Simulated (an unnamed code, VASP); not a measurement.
Two plane-wave programs on K2BrF6

```xyz
9
Lattice="6.0867 0.0000 0.0000 -3.0434 5.2713 0.0000 0.0000 0.0000 4.8900" Properties=species:S:1:pos:R:3 pbc="T T T"
F    -1.5588    4.4142    1.1051
F     0.0000    1.7142    1.1051
F     1.5588    4.4142    1.1051
F     4.6022    0.8571    3.7848
F     1.4846    0.8571    3.7848
F     3.0434    3.5571    3.7848
K    -0.0003    3.5144    3.4660
K     3.0437    1.7569    1.4240
Br    0.0000    0.0000    0.0000
```

Alike in both runs: task single point; functional PBEsol; k mesh 7 × 7 × 7; occupations gaussian, width 0.0938 eV; no spin polarisation.

|  | VASP | unnamed code |
| --- | --- | --- |
| version | VASP 6.6.1 | unnamed code |
| potentials or method | VASP PAW PBE potentials, release 64 (F, K_sv, Br) | PAW plane waves |
| plane-wave cutoff (eV) | 520 | 420 |
| valence electrons in the cell | 67 | 67 |

```csv
,VASP,unnamed code,unnamed code less VASP
pressure (GPa),-3.1,-3.0,+0.10
largest component of the traceless stress (GPa),2.03,2.01,-0.024
rms of the force components (eV/Å),0.234,0.240,+0.0061
```

Atom by atom the forces differ by 0.017 eV/Å (rms over components). With one functional, cell and mesh, what is left measures potentials, basis and numerics. The unnamed code warned: «structure_snapped_to_symmetry».

Caveats: the PAW data sets were made with another functional, which shifts forces and pressure a little (VASP); an odd number of electrons without spin polarisation forces a metal; a magnetic or distorted state may lie lower.
